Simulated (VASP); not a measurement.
# EuZn3 (Pm-3m) in VASP: a series of runs

One crystal, EuZn3, is run at these levels: PBEsol; tasks: single point.

Everything below comes from runs of VASP 6.6.1. Logs are shortened: lines on timing, memory, paths and dates and some standing lists are left out, and cuts for length are marked.

## 1. The structure

It takes space group Pm-3m (No. 221, cubic). Conventional cell: a = 4.329 Å, b = 4.329 Å, c = 4.329 Å, α = 90.00°, β = 90.00°, γ = 90.00°. Around Eu (site symmetry m-3m) lie 12 Zn at 3.06 Å. Zn (site symmetry 4/mmm) has 4 Eu at 3.06 Å and 8 Zn at 3.06 Å as nearest neighbours.

The cell comes from a database or a generator and needn't be the stable form of this composition.

## 2. Single point, PBEsol, collinear spin, typed start

File INCAR:

```
ALGO = Fast
EDIFF = 1E-6
ENCUT = 520
GGA = PS
ISIF = 2
ISMEAR = 0
ISPIN = 2
LASPH = True
LCHARG = True
LELF = True
LMAXMIX = 6
LORBIT = 11
LREAL = False
LVHAR = True
LWAVE = False
MAGMOM = 7.41 0 0 0
NBANDS = 38
NELM = 150
PREC = Accurate
SIGMA = 0.05
```

File KPOINTS:

```
k-points
0
Gamma
  8 8 8
```

File POSCAR:

```
EuZn3
1.0
    4.3292672713      0.0000000000      0.0000000000
    0.0000000000      4.3292672713      0.0000000000
    0.0000000000      0.0000000000      4.3292672713
Eu Zn
1 3
Direct
    0.0000000000      0.0000000000      0.0000000000
    0.0000000000      0.5000000000      0.5000000000
    0.5000000000      0.5000000000      0.0000000000
    0.5000000000      0.0000000000      0.5000000000
```

Potentials or basis: VASP PAW PBE potentials, release 64 (Eu, Zn).

Launch:

```console
cat potpaw_PBE.64/Eu/POTCAR potpaw_PBE.64/Zn/POTCAR > POTCAR
mpirun -np 1 vasp_std > vasp.out
```

OUTCAR:

```text
EDIFF = 1E-6
   ENCUT = 520
   GGA = PS
   ISIF = 2
   ISMEAR = 0
   ISPIN = 2
   LASPH = True
   LORBIT = 11
   LREAL = False
   NELM = 150
   PREC = Accurate

 ion  position               nearest neighbor table
   1  0.000  0.000  0.000-   2 3.06   3 3.06   4 3.06   2 3.06   4 3.06   2 3.06   3 3.06   2 3.06
                             3 3.06   4 3.06   4 3.06   3 3.06
   2  0.000  0.500  0.500-   1 3.06   1 3.06   1 3.06   1 3.06
   3  0.500  0.500  0.000-   1 3.06   1 3.06   1 3.06   1 3.06
   4  0.500  0.000  0.500-   1 3.06   1 3.06   1 3.06   1 3.06

  LATTYP: Found a simple cubic cell.
 ALAT       =     4.3292672713

  Lattice vectors:

 A1 = (   4.3292672713,   0.0000000000,   0.0000000000)
 A2 = (   0.0000000000,   4.3292672713,   0.0000000000)
 A3 = (   0.0000000000,   0.0000000000,   4.3292672713)

Analysis of symmetry for initial positions (statically):
=====================================================================
 Subroutine PRICEL returns:
 Original cell was already a primitive cell.

 Routine SETGRP: Setting up the symmetry group for a
 simple cubic supercell.

 Subroutine GETGRP returns: Found 48 space group operations
 (whereof 48 operations were pure point group operations)
 out of a pool of 48 trial point group operations.

The static configuration has the point symmetry O_h .

Analysis of symmetry for dynamics (positions and initial velocities):
=====================================================================
 Subroutine PRICEL returns:
 Original cell was already a primitive cell.

 Routine SETGRP: Setting up the symmetry group for a
 simple cubic supercell.

 Subroutine GETGRP returns: Found 48 space group operations
 (whereof 48 operations were pure point group operations)
 out of a pool of 48 trial point group operations.

The dynamic configuration has the point symmetry O_h .

Analysis of structural, dynamic, and magnetic symmetry:
=====================================================================
 Subroutine PRICEL returns:
 Original cell was already a primitive cell.

 Routine SETGRP: Setting up the symmetry group for a
 simple cubic supercell.

 Subroutine GETGRP returns: Found 48 space group operations
 (whereof 48 operations were pure point group operations)
 out of a pool of 48 trial point group operations.

The overall configuration has the point symmetry O_h .

 Subroutine INISYM returns: Found 48 space group operations
 (whereof 48 operations are pure point group operations),
 and found     1 'primitive' translations

----------------------------------------------------------------------------------------

                                     Primitive cell

  volume of cell :      81.1415

  direct lattice vectors                    reciprocal lattice vectors
     4.329267271  0.000000000  0.000000000     0.230985970  0.000000000  0.000000000
     0.000000000  4.329267271  0.000000000     0.000000000  0.230985970  0.000000000
     0.000000000  0.000000000  4.329267271     0.000000000  0.000000000  0.230985970

  length of vectors
     4.329267271  4.329267271  4.329267271     0.230985970  0.230985970  0.230985970

  position of ions in fractional coordinates (direct lattice)
     0.000000000  0.000000000  0.000000000
     0.000000000  0.500000000  0.500000000
     0.500000000  0.500000000  0.000000000
     0.500000000  0.000000000  0.500000000

  ion indices of the primitive-cell ions
   primitive index   ion index
                 1           1
                 2           2
                 3           3
                 4           4

----------------------------------------------------------------------------------------

 KPOINTS: k-points

Automatic generation of k-mesh.
 Grid dimensions read from file:
 generate k-points for:    8    8    8

 Generating k-lattice:

  Cartesian coordinates                     Fractional coordinates (reciprocal lattice)
     0.028873246  0.000000000  0.000000000     0.125000000  0.000000000  0.000000000
     0.000000000  0.028873246  0.000000000     0.000000000  0.125000000  0.000000000
     0.000000000  0.000000000  0.028873246     0.000000000  0.000000000  0.125000000

  Length of vectors
     0.028873246  0.028873246  0.028873246

  Shift w.r.t. Gamma in fractional coordinates (k-lattice)
     0.000000000  0.000000000  0.000000000

 Subroutine IBZKPT returns following result:
 ===========================================

 Found     35 irreducible k-points:

 Following reciprocal coordinates:
            Coordinates               Weight
  0.000000  0.000000  0.000000      1.000000
  0.125000  0.000000  0.000000      6.000000
  0.250000  0.000000  0.000000      6.000000
  0.375000  0.000000  0.000000      6.000000
  0.500000  0.000000  0.000000      3.000000
  0.125000  0.125000  0.000000     12.000000
[... 16 lines left out ...]
  0.375000  0.375000  0.125000     24.000000
  0.500000  0.375000  0.125000     24.000000
 [... further k-points ...]
   k-points           NKPTS =     35   k-points in BZ     NKDIM =     35   number of bands    NBANDS=     38
   number of dos      NEDOS =    301   number of ions     NIONS =      4
   total plane-waves  NPLWV =  32768
   dimension x,y,z NGX =    32 NGY =   32 NGZ =   32
   dimension x,y,z NGXF=    64 NGYF=   64 NGZF=   64
   ions per type =               1   3
   NGX,Y,Z   is equivalent  to a cutoff of  12.29, 12.29, 12.29 a.u.
   NGXF,Y,Z  is equivalent  to a cutoff of  24.58, 24.58, 24.58 a.u.
 SYSTEM =  unknown system
   PREC   = accura    normal or accurate (medium, high low for compatibility)
   ISTART =      0    job   : 0-new  1-cont  2-samecut
   ICHARG =      2    charge: 1-file 2-atom 10-const
   ISPIN  =      2    spin polarized calculation?
   LNONCOLLINEAR =      F non collinear calculations
   LSORBIT =      F    spin-orbit coupling
   LASPH  =      T    aspherical Exc in radial PAW
   ENCUT  =  520.0 eV  38.22 Ry    6.18 a.u.   8.05  8.05  8.05*2*pi/ulx,y,z
   NELM   =    150;   NELMIN=  2; NELMDL= -5     # of ELM steps
   EDIFF  = 0.1E-05   stopping-criterion for ELM
   LREAL  =      F    real-space projection
   EDIFFG = 0.1E-04   stopping-criterion for IOM
   NSW    =      0    number of steps for IOM
   IBRION =     -1    ionic relax: 0-MD 1-quasi-New 2-CG
   NFREE  =      0    steps in history (QN), initial steepest desc. (CG)
   ISIF   =      2    stress and relaxation
   ISYM   =      2    0-nonsym 1-usesym 2-fastsym
   POTIM  = 0.5000    time-step for ionic-motion
   TEBEG  =    0.0;   TEEND  =   0.0 temperature during run
   PSTRESS=    0.0 pullay stress
   NELECT =      53.0000    total number of electrons
   NUPDOWN=      -1.0000    fix difference up-down
   EMIN   =  10.00;   EMAX   =-10.00  energy-range for DOS
   EFERMI =   0.00;   METHOD = LEGACY
   ISMEAR =     0;   SIGMA  =   0.05  broadening in eV -4-tet -1-fermi 0-gaus
   EFERMI_NEDOS =   21; number of points for ismear=-14 and -15
   IALGO  =     68    algorithm
   IMIX   =      4    mixing-type and parameters
     AMIX     =   0.40;   BMIX     =  1.00
     AMIX_MAG =   1.60;   BMIX_MAG =  1.00
  volume/ion in A,a.u.               =      20.29       136.89
  Fermi-wavevector in a.u.,A,eV,Ry     =   1.420427  2.684219 27.451307  2.017614
  Thomas-Fermi vector in A             =   2.541344
   LORBIT       =     11    0 simple, 1 ext, 2 COOP (PROOUT), +10 PAW based schemes
   GGA     = PS    functional components
   LHFCALC =     F    Hartree Fock is set to
   AEXX    =    0.0000 exact exchange contribution
   IVDW    =     0    specifies the selected vdW correction
   LEPSILON=     F    determine dielectric tensor
   LRPA    =     F    only Hartree local field effects (RPA)
 spin polarized calculation
 RMM-DIIS sequential band-by-band and
 Gauss-broadening in eV      SIGMA  =   0.05
  energy-cutoff  :      520.00
  volume of cell :       81.14
 maximum number of plane-waves:      2272
   NGX = 17   NGY = 17   NGZ = 17

 number of electron      53.0000038 magnetization       7.4933067

 Free energy of the ion-electron system (eV)
  ---------------------------------------------------
  ext. energy  EPLUGINS =         0.00000000
  ---------------------------------------------------
  free energy    TOTEN  =       -16.74357356 eV

  energy without entropy =      -16.73707391  energy(sigma->0) =      -16.74032373

 E-fermi :   2.2753     XC(G=0): -10.8637

 val. band max:        2.2694750716   @ k =   0.3750   0.0000   0.0000
 cond. band min:       2.2760241000   @ k =   0.3750   0.1250   0.0000
 fundamental gap:      0.0065490284
 Fermi energy:         2.2753426825

 spin component 1

 k-point     1 :       0.0000    0.0000    0.0000
  band No.  band energies     occupation
      1     -38.7842      1.00000
      2     -17.5371      1.00000
      3     -17.5371      1.00000
      4     -17.5371      1.00000
      5      -5.6605      1.00000
      6      -5.0107      1.00000
[... 30 lines left out ...]
     37       8.3514      0.00000
     38       8.5586      0.00000

 k-point     2 :       0.1250    0.0000    0.0000
  band No.  band energies     occupation
      1     -38.7837      1.00000
      2     -17.5570      1.00000
      3     -17.5363      1.00000
      4     -17.5363      1.00000
      5      -5.5083      1.00000
      6      -4.9891      1.00000
[... 30 lines left out ...]
     37       7.7708      0.00000
     38       8.8673      0.00000
[... 859 lines left out ...]
     37       8.0599      0.00000
     38       8.4211      0.00000

 k-point    24 :       0.5000    0.3750    0.1250
  band No.  band energies     occupation
      1     -38.7779      1.00000
      2     -17.6471      1.00000
      3     -17.6274      1.00000
      4     -17.5414      1.00000
      5      -4.8444      1.00000
      6      -4.8221      1.00000
[... 30 lines left out ...]
     37       8.0703      0.00000
     38       8.5259      0.00000

 [... further k-points ...]

 spin component 2

 k-point     1 :       0.0000    0.0000    0.0000
  band No.  band energies     occupation
      1     -35.7409      1.00000
      2     -15.2901      1.00000
      3     -15.2901      1.00000
      4     -15.2901      1.00000
      5      -5.3815      1.00000
      6      -4.9561      1.00000
[... 30 lines left out ...]
     37       9.3745      0.00000
     38       9.4265      0.00000

 k-point     2 :       0.1250    0.0000    0.0000
  band No.  band energies     occupation
      1     -35.7402      1.00000
      2     -15.3179      1.00000
      3     -15.2891      1.00000
      4     -15.2891      1.00000
      5      -5.2458      1.00000
      6      -4.9460      1.00000
[... 30 lines left out ...]
     37       8.2466      0.00000
     38       9.8755      0.00000
[... 859 lines left out ...]
     37       8.9333      0.00000
     38       9.0604      0.00000

 k-point    24 :       0.5000    0.3750    0.1250
  band No.  band energies     occupation
      1     -35.7323      1.00000
      2     -15.4385      1.00000
      3     -15.4118      1.00000
      4     -15.2968      1.00000
      5      -4.8205      1.00000
      6      -4.7915      1.00000
[... 30 lines left out ...]
     37       8.6579      0.00000
     38       9.8550      0.00000

 [... further k-points ...]

------------------------ aborting loop because EDIFF is reached ----------------------------------------

  FORCE on cell =-STRESS in cart. coord.  units (eV):
  Direction    XX          YY          ZZ          XY          YZ          ZX
  --------------------------------------------------------------------------------------
  -------------------------------------------------------------------------------------
  Total       -0.4685497     -0.4685497     -0.4685497     -0.0000000     -0.0000000      0.0000000
  in kB       -9.2517328     -9.2517328     -9.2517328     -0.0000000     -0.0000000      0.0000000
  external PRESSURE =      -9.2517328 kB  Pullay stress =       0.0000000 kB

 VOLUME and BASIS-vectors are now :
 -----------------------------------------------------------------------------
  energy-cutoff  :      520.00
  volume of cell :       81.14
      direct lattice vectors                 reciprocal lattice vectors
     4.329267271  0.000000000  0.000000000     0.230985970  0.000000000  0.000000000
     0.000000000  4.329267271  0.000000000     0.000000000  0.230985970  0.000000000
     0.000000000  0.000000000  4.329267271     0.000000000  0.000000000  0.230985970

 POSITION                                       TOTAL-FORCE (eV/Angst)
 -----------------------------------------------------------------------------------
      0.00000      0.00000      0.00000         0.000000      0.000000      0.000000
      0.00000      2.16463      2.16463         0.000000      0.000000      0.000000
      2.16463      2.16463      0.00000         0.000000      0.000000      0.000000
      2.16463      0.00000      2.16463         0.000000      0.000000      0.000000
 -----------------------------------------------------------------------------------
    total drift:                                0.000000     -0.000000     -0.000000

  FREE ENERGIE OF THE ION-ELECTRON SYSTEM (eV)
  ---------------------------------------------------
  free  energy   TOTEN  =       -16.7435735577 eV

  energy  without entropy=      -16.7370739065  energy(sigma->0) =      -16.74032373

 total charge

# of ion       s       p       d       f       tot
--------------------------------------------------
    1        2.051   5.708   0.487   6.506  14.752
    2        0.695   0.309   9.710   0.000  10.714
    3        0.695   0.309   9.710   0.000  10.714
    4        0.695   0.309   9.710   0.000  10.714
--------------------------------------------------
tot          4.136   6.635  29.618   6.506  46.894

 magnetization (x)

# of ion       s       p       d       f       tot
--------------------------------------------------
    1       -0.006  -0.071   0.179   6.481   6.582
    2       -0.013   0.056   0.006   0.000   0.049
    3       -0.013   0.056   0.006   0.000   0.049
    4       -0.013   0.056   0.006   0.000   0.049
--------------------------------------------------
tot         -0.045   0.097   0.196   6.481   6.730
```

Run time: 7.5 min. Hardware: 1 thread of Intel Xeon Platinum 8488C (Sapphire Rapids), shared host; peak memory 0.34 GiB.

What came out:

| Quantity | Value |
| --- | --- |
| Free energy | -16.7436 eV |
| Pressure | -0.9 GPa |
| Band gap on the k mesh | none (metal or under the smearing width) |
| Net moment | 7.49 μB per cell |
| Site moments | Eu +6.58; Zn +0.05 μB |
| Valence electrons inside the program's atomic spheres | Eu 14.75; Zn 10.71 |

Caveat: the PAW data sets were made with another functional, which shifts forces and pressure a little; spin-orbit coupling is left out, which moves the levels of the heavy elements; without U or exact exchange the f levels are misplaced, which can close gaps and shift moments and volumes. The state reached can hang on the start; a lower one may exist.

(Continued in part 2 of 2.)
